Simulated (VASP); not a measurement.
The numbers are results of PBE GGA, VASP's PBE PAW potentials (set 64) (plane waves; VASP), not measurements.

The input files of a VASP run:

**INCAR**
```
! general
SYSTEM            =  Au
PREC              =  Accurate
ENCUT             =  400
LREAL             =  .FALSE.
LASPH             =  .TRUE.

! electronic loop
EDIFF             =  1E-7
NELM              =  100
ALGO              =  Normal
LMAXMIX           =  6

! smearing
ISMEAR            =  1
SIGMA             =  0.1

! functional
GGA               =  PE

! ions
IBRION            =  6
NSW               =  1
ISIF              =  2
POTIM             =  0.015
NFREE             =  2

! output
LWAVE             =  .FALSE.
LCHARG            =  .FALSE.

! other
LPHON_DISPERSION  =  .TRUE.
```

File POSCAR:
```
Au
1
    0.0000000000     8.4720252688     8.4720252688
    8.4720252688     0.0000000000     8.4720252688
    8.4720252688     8.4720252688     0.0000000000
Au
64
Direct
  0.0000000000   0.0000000000   0.0000000000
  0.0000000000   0.0000000000   0.2500000000
  0.0000000000   0.0000000000   0.5000000000
  0.0000000000   0.0000000000   0.7500000000
  0.0000000000   0.2500000000   0.0000000000
  0.0000000000   0.2500000000   0.2500000000
  0.0000000000   0.2500000000   0.5000000000
  0.0000000000   0.2500000000   0.7500000000
  0.0000000000   0.5000000000   0.0000000000
  0.0000000000   0.5000000000   0.2500000000
  0.0000000000   0.5000000000   0.5000000000
  0.0000000000   0.5000000000   0.7500000000
  0.0000000000   0.7500000000   0.0000000000
  0.0000000000   0.7500000000   0.2500000000
  0.0000000000   0.7500000000   0.5000000000
  0.0000000000   0.7500000000   0.7500000000
  0.2500000000   0.0000000000   0.0000000000
  0.2500000000   0.0000000000   0.2500000000
  0.2500000000   0.0000000000   0.5000000000
  0.2500000000   0.0000000000   0.7500000000
  0.2500000000   0.2500000000   0.0000000000
  0.2500000000   0.2500000000   0.2500000000
  0.2500000000   0.2500000000   0.5000000000
  0.2500000000   0.2500000000   0.7500000000
  0.2500000000   0.5000000000   0.0000000000
  0.2500000000   0.5000000000   0.2500000000
  0.2500000000   0.5000000000   0.5000000000
  0.2500000000   0.5000000000   0.7500000000
  0.2500000000   0.7500000000   0.0000000000
  0.2500000000   0.7500000000   0.2500000000
  0.2500000000   0.7500000000   0.5000000000
  0.2500000000   0.7500000000   0.7500000000
  0.5000000000   0.0000000000   0.0000000000
  0.5000000000   0.0000000000   0.2500000000
  0.5000000000   0.0000000000   0.5000000000
  0.5000000000   0.0000000000   0.7500000000
  0.5000000000   0.2500000000   0.0000000000
  0.5000000000   0.2500000000   0.2500000000
  0.5000000000   0.2500000000   0.5000000000
  0.5000000000   0.2500000000   0.7500000000
  0.5000000000   0.5000000000   0.0000000000
  0.5000000000   0.5000000000   0.2500000000
  0.5000000000   0.5000000000   0.5000000000
  0.5000000000   0.5000000000   0.7500000000
  0.5000000000   0.7500000000   0.0000000000
  0.5000000000   0.7500000000   0.2500000000
  0.5000000000   0.7500000000   0.5000000000
  0.5000000000   0.7500000000   0.7500000000
  0.7500000000   0.0000000000   0.0000000000
  0.7500000000   0.0000000000   0.2500000000
  0.7500000000   0.0000000000   0.5000000000
  0.7500000000   0.0000000000   0.7500000000
  0.7500000000   0.2500000000   0.0000000000
  0.7500000000   0.2500000000   0.2500000000
  0.7500000000   0.2500000000   0.5000000000
  0.7500000000   0.2500000000   0.7500000000
  0.7500000000   0.5000000000   0.0000000000
  0.7500000000   0.5000000000   0.2500000000
  0.7500000000   0.5000000000   0.5000000000
  0.7500000000   0.5000000000   0.7500000000
  0.7500000000   0.7500000000   0.0000000000
  0.7500000000   0.7500000000   0.2500000000
  0.7500000000   0.7500000000   0.5000000000
  0.7500000000   0.7500000000   0.7500000000
```

File QPOINTS:
```
k-points along high-symmetry lines
13
Line-mode
Cartesian
  0.000000   0.000000   0.000000 ! GAMMA
  0.000000   0.236071   0.000000 ! X

  0.000000   0.236071   0.000000 ! X
  0.059018   0.236071   0.059018 ! U

  0.177053   0.177053  -0.000000 ! K
  0.000000   0.000000   0.000000 ! GAMMA

  0.000000   0.000000   0.000000 ! GAMMA
  0.118036   0.118036   0.118036 ! L

  0.118036   0.118036   0.118036 ! L
  0.118036   0.236071  -0.000000 ! W

  0.118036   0.236071  -0.000000 ! W
  0.000000   0.236071   0.000000 ! X
```

### KPOINTS
```
Regular mesh
0
gamma
3 3 3
```

POTCAR, in this order: Au (PBE.64 set). Program: vasp_std.

Output of the run:

OUTCAR:
```
 ion  position               nearest neighbor table
   1  0.000  0.000  0.000-   2 3.00   4 3.00   5 3.00   8 3.00  13 3.00  14 3.00  17 3.00  20 3.00
                            29 3.00  49 3.00  50 3.00  53 3.00
   2  0.000  0.000  0.250-   1 3.00   3 3.00   5 3.00   6 3.00  14 3.00  15 3.00  17 3.00  18 3.00
                            30 3.00  50 3.00  51 3.00  54 3.00
   3  0.000  0.000  0.500-   2 3.00   4 3.00   6 3.00   7 3.00  15 3.00  16 3.00  18 3.00  19 3.00
                            31 3.00  51 3.00  52 3.00  55 3.00
   4  0.000  0.000  0.750-   1 3.00   3 3.00   7 3.00   8 3.00  13 3.00  16 3.00  19 3.00  20 3.00
                            32 3.00  49 3.00  52 3.00  56 3.00
   5  0.000  0.250  0.000-   1 3.00   2 3.00   6 3.00   8 3.00   9 3.00  12 3.00  17 3.00  21 3.00
                            24 3.00  53 3.00  54 3.00  57 3.00
   6  0.000  0.250  0.250-   2 3.00   3 3.00   5 3.00   7 3.00   9 3.00  10 3.00  18 3.00  21 3.00
                            22 3.00  54 3.00  55 3.00  58 3.00
   7  0.000  0.250  0.500-   3 3.00   4 3.00   6 3.00   8 3.00  10 3.00  11 3.00  19 3.00  22 3.00
                            23 3.00  55 3.00  56 3.00  59 3.00
   8  0.000  0.250  0.750-   1 3.00   4 3.00   5 3.00   7 3.00  11 3.00  12 3.00  20 3.00  23 3.00
                            24 3.00  53 3.00  56 3.00  60 3.00
   9  0.000  0.500  0.000-   5 3.00   6 3.00  10 3.00  12 3.00  13 3.00  16 3.00  21 3.00  25 3.00
                            28 3.00  57 3.00  58 3.00  61 3.00
  10  0.000  0.500  0.250-   6 3.00   7 3.00   9 3.00  11 3.00  13 3.00  14 3.00  22 3.00  25 3.00
                            26 3.00  58 3.00  59 3.00  62 3.00
  11  0.000  0.500  0.500-   7 3.00   8 3.00  10 3.00  12 3.00  14 3.00  15 3.00  23 3.00  26 3.00
                            27 3.00  59 3.00  60 3.00  63 3.00
  12  0.000  0.500  0.750-   5 3.00   8 3.00   9 3.00  11 3.00  15 3.00  16 3.00  24 3.00  27 3.00
                            28 3.00  57 3.00  60 3.00  64 3.00
  13  0.000  0.750  0.000-   1 3.00   4 3.00   9 3.00  10 3.00  14 3.00  16 3.00  25 3.00  29 3.00
                            32 3.00  49 3.00  61 3.00  62 3.00
  14  0.000  0.750  0.250-   1 3.00   2 3.00  10 3.00  11 3.00  13 3.00  15 3.00  26 3.00  29 3.00
                            30 3.00  50 3.00  62 3.00  63 3.00
  15  0.000  0.750  0.500-   2 3.00   3 3.00  11 3.00  12 3.00  14 3.00  16 3.00  27 3.00  30 3.00
                            31 3.00  51 3.00  63 3.00  64 3.00
  16  0.000  0.750  0.750-   3 3.00   4 3.00   9 3.00  12 3.00  13 3.00  15 3.00  28 3.00  31 3.00
                            32 3.00  52 3.00  61 3.00  64 3.00
  17  0.250  0.000  0.000-   1 3.00   2 3.00   5 3.00  18 3.00  20 3.00  21 3.00  24 3.00  29 3.00
                            30 3.00  33 3.00  36 3.00  45 3.00
  18  0.250  0.000  0.250-   2 3.00   3 3.00   6 3.00  17 3.00  19 3.00  21 3.00  22 3.00  30 3.00
                            31 3.00  33 3.00  34 3.00  46 3.00
  19  0.250  0.000  0.500-   3 3.00   4 3.00   7 3.00  18 3.00  20 3.00  22 3.00  23 3.00  31 3.00
                            32 3.00  34 3.00  35 3.00  47 3.00
  20  0.250  0.000  0.750-   1 3.00   4 3.00   8 3.00  17 3.00  19 3.00  23 3.00  24 3.00  29 3.00
                            32 3.00  35 3.00  36 3.00  48 3.00
  21  0.250  0.250  0.000-   5 3.00   6 3.00   9 3.00  17 3.00  18 3.00  22 3.00  24 3.00  25 3.00
                            28 3.00  33 3.00  37 3.00  40 3.00
  22  0.250  0.250  0.250-   6 3.00   7 3.00  10 3.00  18 3.00  19 3.00  21 3.00  23 3.00  25 3.00
                            26 3.00  34 3.00  37 3.00  38 3.00
  23  0.250  0.250  0.500-   7 3.00   8 3.00  11 3.00  19 3.00  20 3.00  22 3.00  24 3.00  26 3.00
                            27 3.00  35 3.00  38 3.00  39 3.00
  24  0.250  0.250  0.750-   5 3.00   8 3.00  12 3.00  17 3.00  20 3.00  21 3.00  23 3.00  27 3.00
                            28 3.00  36 3.00  39 3.00  40 3.00
  25  0.250  0.500  0.000-   9 3.00  10 3.00  13 3.00  21 3.00  22 3.00  26 3.00  28 3.00  29 3.00
                            32 3.00  37 3.00  41 3.00  44 3.00
  26  0.250  0.500  0.250-  10 3.00  11 3.00  14 3.00  22 3.00  23 3.00  25 3.00  27 3.00  29 3.00
                            30 3.00  38 3.00  41 3.00  42 3.00
  27  0.250  0.500  0.500-  11 3.00  12 3.00  15 3.00  23 3.00  24 3.00  26 3.00  28 3.00  30 3.00
                            31 3.00  39 3.00  42 3.00  43 3.00
  28  0.250  0.500  0.750-   9 3.00  12 3.00  16 3.00  21 3.00  24 3.00  25 3.00  27 3.00  31 3.00
                            32 3.00  40 3.00  43 3.00  44 3.00
  29  0.250  0.750  0.000-   1 3.00  13 3.00  14 3.00  17 3.00  20 3.00  25 3.00  26 3.00  30 3.00
                            32 3.00  41 3.00  45 3.00  48 3.00
  30  0.250  0.750  0.250-   2 3.00  14 3.00  15 3.00  17 3.00  18 3.00  26 3.00  27 3.00  29 3.00
                            31 3.00  42 3.00  45 3.00  46 3.00
  31  0.250  0.750  0.500-   3 3.00  15 3.00  16 3.00  18 3.00  19 3.00  27 3.00  28 3.00  30 3.00
                            32 3.00  43 3.00  46 3.00  47 3.00
  32  0.250  0.750  0.750-   4 3.00  13 3.00  16 3.00  19 3.00  20 3.00  25 3.00  28 3.00  29 3.00
                            31 3.00  44 3.00  47 3.00  48 3.00
  33  0.500  0.000  0.000-  17 3.00  18 3.00  21 3.00  34 3.00  36 3.00  37 3.00  40 3.00  45 3.00
                            46 3.00  49 3.00  52 3.00  61 3.00
  34  0.500  0.000  0.250-  18 3.00  19 3.00  22 3.00  33 3.00  35 3.00  37 3.00  38 3.00  46 3.00
                            47 3.00  49 3.00  50 3.00  62 3.00
  35  0.500  0.000  0.500-  19 3.00  20 3.00  23 3.00  34 3.00  36 3.00  38 3.00  39 3.00  47 3.00
                            48 3.00  50 3.00  51 3.00  63 3.00
  36  0.500  0.000  0.750-  17 3.00  20 3.00  24 3.00  33 3.00  35 3.00  39 3.00  40 3.00  45 3.00
                            48 3.00  51 3.00  52 3.00  64 3.00
  37  0.500  0.250  0.000-  21 3.00  22 3.00  25 3.00  33 3.00  34 3.00  38 3.00  40 3.00  41 3.00
                            44 3.00  49 3.00  53 3.00  56 3.00
...
```

**OSZICAR**
```
       N       E                     dE             d eps       ncg     rms          rms(c)
DAV:   1     0.421540702105E+04    0.42154E+04   -0.30673E+05  3384   0.130E+03
DAV:   2    -0.381572496020E+02   -0.42536E+04   -0.40296E+04  3616   0.317E+02
DAV:   3    -0.217294846228E+03   -0.17914E+03   -0.17182E+03  3624   0.587E+01
DAV:   4    -0.220395575717E+03   -0.31007E+01   -0.30784E+01  3602   0.767E+00
DAV:   5    -0.220441815472E+03   -0.46240E-01   -0.46184E-01  3588   0.901E-01    0.538E+01
DAV:   6    -0.204983229911E+03    0.15459E+02   -0.44027E+01  3484   0.122E+01    0.367E+01
DAV:   7    -0.204270940889E+03    0.71229E+00   -0.35004E+00  3474   0.323E+00    0.166E+01
DAV:   8    -0.204181697690E+03    0.89243E-01   -0.26579E-01  3476   0.876E-01    0.151E+00
DAV:   9    -0.204181397823E+03    0.29987E-03   -0.12554E-03  3586   0.606E-02    0.178E-01
DAV:  10    -0.204182035365E+03   -0.63754E-03   -0.38194E-04  3484   0.425E-02    0.120E-02
DAV:  11    -0.204182025892E+03    0.94730E-05   -0.10110E-05  3602   0.577E-03    0.355E-03
DAV:  12    -0.204182024807E+03    0.10852E-05   -0.42451E-07  2892   0.130E-03    0.335E-03
DAV:  13    -0.204182022855E+03    0.19517E-05   -0.42991E-08  1822   0.375E-04    0.536E-04
DAV:  14    -0.204182022937E+03   -0.82175E-07   -0.23071E-09  1766   0.763E-05
   1 F= -.20418202E+03 E0= -.20418506E+03  d E =0.910531E-02
 Found     1 degrees of freedom:
       N       E                     dE             d eps       ncg     rms          rms(c)
DAV:   1    -0.204180453699E+03    0.15692E-02   -0.14539E+00  5118   0.154E+00    0.840E-02
DAV:   2    -0.204181730220E+03   -0.12765E-02   -0.12834E-02  5264   0.196E-01    0.589E-02
DAV:   3    -0.204181686827E+03    0.43393E-04   -0.21547E-04  5332   0.224E-02    0.448E-02
DAV:   4    -0.204181642940E+03    0.43888E-04   -0.15252E-04  5248   0.155E-02    0.106E-02
DAV:   5    -0.204181644221E+03   -0.12814E-05   -0.10643E-05  5434   0.487E-03    0.698E-03
DAV:   6    -0.204181643842E+03    0.37884E-06   -0.59545E-07  5240   0.173E-03    0.439E-03
DAV:   7    -0.204181643338E+03    0.50422E-06   -0.27735E-06  5160   0.200E-03    0.482E-04
DAV:   8    -0.204181643340E+03   -0.18990E-08   -0.39615E-08  2968   0.353E-04
   2 F= -.20418164E+03 E0= -.20418468E+03  d E =0.911631E-02
       N       E                     dE             d eps       ncg     rms          rms(c)
DAV:   1    -0.204177445632E+03    0.41977E-02   -0.51748E+00  5088   0.275E+00    0.159E-01
DAV:   2    -0.204181936877E+03   -0.44912E-02   -0.45048E-02  5258   0.368E-01    0.113E-01
DAV:   3    -0.204181788058E+03    0.14882E-03   -0.75358E-04  5336   0.420E-02    0.850E-02
DAV:   4    -0.204181641732E+03    0.14633E-03   -0.59213E-04  5234   0.305E-02    0.185E-02
DAV:   5    -0.204181646888E+03   -0.51559E-05   -0.23369E-05  5448   0.794E-03    0.131E-02
DAV:   6    -0.204181645059E+03    0.18289E-05   -0.23205E-06  5226   0.323E-03    0.782E-03
DAV:   7    -0.204181643343E+03    0.17161E-05   -0.95665E-06  5216   0.373E-03    0.968E-04
DAV:   8    -0.204181643341E+03    0.20955E-08   -0.15193E-07  3730   0.665E-04
   3 F= -.20418164E+03 E0= -.20418468E+03  d E =0.911631E-02
```

### OUTCAR
```
------------------------ aborting loop because EDIFF is reached ----------------------------------------
  FORCE on cell =-STRESS in cart. coord.  units (eV):
  Direction    XX          YY          ZZ          XY          YZ          ZX
  --------------------------------------------------------------------------------------
  Total      -49.4137950    -49.4144348    -49.4144348      0.0000000     -0.0000000      0.0000000
  in kB      -65.0979135    -65.0987563    -65.0987563      0.0000000     -0.0000000      0.0000000
  external PRESSURE =     -65.0984754 kB  Pullay stress =       0.0000000 kB
  volume of cell :     1216.16
      direct lattice vectors                 reciprocal lattice vectors
     0.000000000  8.472025269  8.472025269    -0.059017765  0.059017765  0.059017765
     8.472025269  0.000000000  8.472025269     0.059017765 -0.059017765  0.059017765
     8.472025269  8.472025269  0.000000000     0.059017765  0.059017765 -0.059017765
 POSITION                                       TOTAL-FORCE (eV/Angst)
 -----------------------------------------------------------------------------------
     -0.01500      0.00000      0.00000         0.051115     -0.000000     -0.000000
      2.11801      2.11801      0.00000        -0.007710     -0.009624     -0.000000
      4.23601      4.23601      0.00000         0.001565      0.001879     -0.000000
      6.35402      6.35402      0.00000        -0.008168     -0.010246     -0.000000
      2.11801      0.00000      2.11801        -0.007710     -0.000000     -0.009624
      4.23601      2.11801      2.11801        -0.000550     -0.000259     -0.000259
      6.35402      4.23601      2.11801        -0.000211     -0.000260     -0.000212
      8.47203      6.35402      2.11801         0.004150      0.000010     -0.000010
      4.23601      0.00000      4.23601         0.001565     -0.000000      0.001879
      6.35402      2.11801      4.23601        -0.000211     -0.000212     -0.000260
      8.47203      4.23601      4.23601         0.000464     -0.000000     -0.000000
     10.59003      6.35402      4.23601        -0.000211     -0.000213     -0.000260
      6.35402      0.00000      6.35402        -0.008168     -0.000000     -0.010246
      8.47203      2.11801      6.35402         0.004150     -0.000010      0.000010
     10.59003      4.23601      6.35402        -0.000211     -0.000260     -0.000213
     12.70804      6.35402      6.35402        -0.000551     -0.000261     -0.000261
      0.00000      2.11801      2.11801         0.004150     -0.000010     -0.000010
      2.11801      4.23601      2.11801        -0.000211     -0.000260      0.000213
      4.23601      6.35402      2.11801        -0.000551     -0.000261      0.000261
      6.35402      8.47203      2.11801        -0.008168     -0.000000      0.010246
      2.11801      2.11801      4.23601        -0.000211      0.000213     -0.000260
      4.23601      4.23601      4.23601        -0.000457     -0.000000     -0.000000
      6.35402      6.35402      4.23601        -0.000211      0.000212      0.000260
      8.47203      8.47203      4.23601         0.000512     -0.000000     -0.000009
      4.23601      2.11801      6.35402        -0.000551      0.000261     -0.000261
      6.35402      4.23601      6.35402        -0.000211      0.000260      0.000212
      8.47203      6.35402      6.35402         0.000071      0.000002      0.000002
     10.59003      8.47203      6.35402        -0.000027     -0.000000     -0.000117
      6.35402      2.11801      8.47203        -0.008168      0.010246     -0.000000
      8.47203      4.23601      8.47203         0.000512     -0.000009     -0.000000
     10.59003      6.35402      8.47203        -0.000027     -0.000117     -0.000000
     12.70804      8.47203      8.47203        -0.002810     -0.000000     -0.000000
      0.00000      4.23601      4.23601         0.000464     -0.000000     -0.000000
      2.11801      6.35402      4.23601        -0.000211     -0.000213      0.000260
      4.23601      8.47203      4.23601         0.001565     -0.000000     -0.001879
      6.35402     10.59003      4.23601        -0.000211     -0.000212      0.000260
      2.11801      4.23601      6.35402        -0.000211      0.000260     -0.000213
      4.23601      6.35402      6.35402        -0.000550      0.000259      0.000259
      6.35402      8.47203      6.35402        -0.000026     -0.000000      0.000115
      8.47203     10.59003      6.35402         0.000071     -0.000002      0.000002
      4.23601      4.23601      8.47203         0.001565     -0.001879     -0.000000
      6.35402      6.35402      8.47203        -0.000026      0.000115     -0.000000
      8.47203      8.47203      8.47203         0.000762     -0.000000     -0.000000
     10.59003     10.59003      8.47203        -0.000027      0.000117     -0.000000
      6.35402      4.23601     10.59003        -0.000211      0.000260     -0.000212
      8.47203      6.35402     10.59003         0.000071      0.000002     -0.000002
     10.59003      8.47203     10.59003        -0.000027     -0.000000      0.000117
     12.70804     10.59003     10.59003        -0.000551      0.000261      0.000261
      0.00000      6.35402      6.35402         0.004150      0.000010      0.000010
      2.11801      8.47203      6.35402        -0.007710     -0.000000      0.009624
      4.23601     10.59003      6.35402        -0.000550     -0.000259      0.000259
      6.35402     12.70804      6.35402        -0.000211     -0.000260      0.000212
      2.11801      6.35402      8.47203        -0.007710      0.009624     -0.000000
      4.23601      8.47203      8.47203        -0.002771     -0.000000     -0.000000
      6.35402     10.59003      8.47203        -0.000026     -0.000115     -0.000000
      8.47203     12.70804      8.47203         0.000512      0.000009     -0.000000
      4.23601      6.35402     10.59003        -0.000550      0.000259     -0.000259
      6.35402      8.47203     10.59003        -0.000026     -0.000000     -0.000115
      8.47203     10.59003     10.59003         0.000071     -0.000002     -0.000002
     10.59003     12.70804     10.59003        -0.000211      0.000260      0.000213
      6.35402      6.35402     12.70804        -0.000211      0.000212     -0.000260
      8.47203      8.47203     12.70804         0.000512     -0.000000      0.000009
     10.59003     10.59003     12.70804        -0.000211      0.000213      0.000260
     12.70804     12.70804     12.70804        -0.000457     -0.000000     -0.000000
 -----------------------------------------------------------------------------------
    total drift:                                0.000481      0.000000     -0.000000
  FREE ENERGIE OF THE ION-ELECTRON SYSTEM (eV)
  ---------------------------------------------------
  free  energy   TOTEN  =      -204.1816433406 eV

  energy  without entropy=     -204.1907596461  energy(sigma->0) =     -204.18468211
```
(Selected blocks of OUTCAR.)

The cell is a supercell, built from Au (fcc) that was stretched on purpose beyond its equilibrium volume, hence the large negative pressure. It is one point of a series of phonons against volume.
